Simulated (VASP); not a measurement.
All values below come from PBE GGA with D3 dispersion (Becke-Johnson damping), VASP's PBE PAW potentials (set 64) (plane waves; VASP 6.6.1).

The input files of a VASP run:

### POSCAR
```
Si
1.0
 -3.2925290017   3.2925290017   3.2925290017
  3.2925290017  -3.2925290017   3.2925290017
  3.2925290017   3.2925290017  -3.2925290017
Si
8
direct
  0.2042428645   0.2042428645   0.2042428645
  0.5000000000   1.0000000000   0.2957571355
  0.2957571355   0.5000000000   0.0000000000
  1.0000000000   0.2957571355   0.5000000000
  0.7957571355   0.7957571355   0.7957571355
  0.5000000000   0.0000000000   0.7042428645
  0.7042428645   0.5000000000   0.0000000000
  0.0000000000   0.7042428645   0.5000000000
```

### INCAR
```
# general
SYSTEM  =  Si
PREC    =  Accurate
ENCUT   =  400   # plane-wave cut-off (eV)
LREAL   =  F
LASPH   =  T   # aspherical one-centre terms

# electronic loop
EDIFF   =  1E-7   # SCF stop (eV)
NELM    =  100
ALGO    =  Normal   # blocked Davidson

# smearing
ISMEAR  =  -5

# functional
GGA     =  PE   # PBE
IVDW    =  12   # D3, Becke-Johnson

# ions
ISIF    =  2

# output
LWAVE   =  F
LCHARG  =  T
LORBIT  =  11   # lm-projected
NEDOS   =  601

# other
LEFG    =  T
```

File KPOINTS:
```
Automatic mesh
0
Gamma
8 8 8
0 0 0
```

POTCAR, in this order: Si (PBE.64 set). Program: vasp_std.

**Question.** Predict the energy per atom (σ→0), dispersion energy (per 8-atom cell), band gap (on the k-mesh).

**Answer.** 
- energy per atom (σ→0) = -5.614 eV/atom
- dispersion energy = -65.08 kcal/mol per 8-atom cell
- band gap (on the k-mesh) = none (metal, semimetal or under 0.01 eV)

### OSZICAR
```
...
DAV:  10    -0.420897192299E+02    0.57349E-03   -0.93421E-04  1725   0.182E-01    0.708E-02
DAV:  11    -0.420896750781E+02    0.44152E-04   -0.65991E-04  1805   0.117E-01    0.404E-02
DAV:  12    -0.420896714028E+02    0.36753E-05   -0.60316E-05  1765   0.442E-02    0.204E-02
DAV:  13    -0.420896667322E+02    0.46706E-05   -0.89347E-06  1796   0.149E-02    0.101E-02
DAV:  14    -0.420896669408E+02   -0.20860E-06   -0.11655E-06  1758   0.577E-03    0.449E-03
DAV:  15    -0.420896667126E+02    0.22826E-06   -0.24711E-07  1427   0.248E-03    0.875E-04
DAV:  16    -0.420896666443E+02    0.68264E-07   -0.77729E-08  1055   0.144E-03
   1 F= -.44911664E+02 E0= -.44911664E+02  d E =0.000000E+00
```

The structure comes from a measured Si entry (Ia-3, the metastable BC8 phase, not diamond-type silicon) of the Crystallography Open Database, whose conditions weren't checked. It was relaxed first.
